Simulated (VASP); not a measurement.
Calculation: vdW-DF-cx, VASP's PBE PAW potentials (set 64) (plane waves; VASP).

VASP ran on this input.

POSCAR:
```
Sn
1
    0.0000000000     3.2751989221     3.2751989221
    3.2751989221     0.0000000000     3.2751989221
    3.2751989221     3.2751989221     0.0000000000
Sn
2
Direct
  0.0000000000   0.0000000000   0.0000000000
  0.2500000000   0.2500000000   0.2500000000
```

### INCAR
```
# general
SYSTEM   = Sn
PREC     = Accurate
ENCUT    = 520
LREAL    = .False.
LASPH    = .True.   # aspherical one-centre terms

# electronic loop
EDIFF    = 1E-7
NELM     = 100
ALGO     = Normal
LMAXMIX  = 4

# smearing
ISMEAR   = -5

# functional
GGA      = CX
LUSE_VDW = .True.
AGGAC    = 0.0

# ions
ISIF     = 2   # forces and stress, cell fixed

# output
LWAVE    = .False.
LCHARG   = .True.
LORBIT   = 11
NEDOS    = 601
```

File KPOINTS:
```
Regular mesh
0
gamma
11 11 11
```

POTCAR, in this order: Sn_d (PBE.64 set). Program: vasp_std.

For a metal the tetrahedron method with Blöchl corrections gives inexact stress and forces. Unless said otherwise, spin-orbit coupling is left out, though it shifts the bands of the heavy elements here.

Q: Estimate the energy per atom (σ→0), band gap (on the k-mesh).

A: 
```yaml
energy per atom (σ→0): -71.3 kJ/mol of atoms
band gap (on the k-mesh): none (metal, semimetal or under 0.01 eV)
```

**OSZICAR**
```
...
DAV:   8    -0.147656208186E+01   -0.14501E-02   -0.59016E-03  2142   0.101E+00    0.621E-02
DAV:   9    -0.147694946338E+01   -0.38738E-03   -0.59028E-04  2526   0.158E-01    0.176E-02
DAV:  10    -0.147695516060E+01   -0.56972E-05   -0.34649E-05  2324   0.600E-02    0.552E-03
DAV:  11    -0.147695808083E+01   -0.29202E-05   -0.98464E-06  2060   0.185E-02    0.173E-03
DAV:  12    -0.147695870411E+01   -0.62327E-06   -0.20018E-07  1846   0.362E-03    0.739E-04
DAV:  13    -0.147695848113E+01    0.22297E-06   -0.89380E-08  1580   0.195E-03    0.893E-05
DAV:  14    -0.147695847907E+01    0.20682E-08   -0.44862E-09  1036   0.779E-04
   1 F= -.14769585E+01 E0= -.14769585E+01  d E =0.000000E+00
```

The compound is Sn in the diamond structure, grey tin, stable below 13 °C. It was relaxed first.
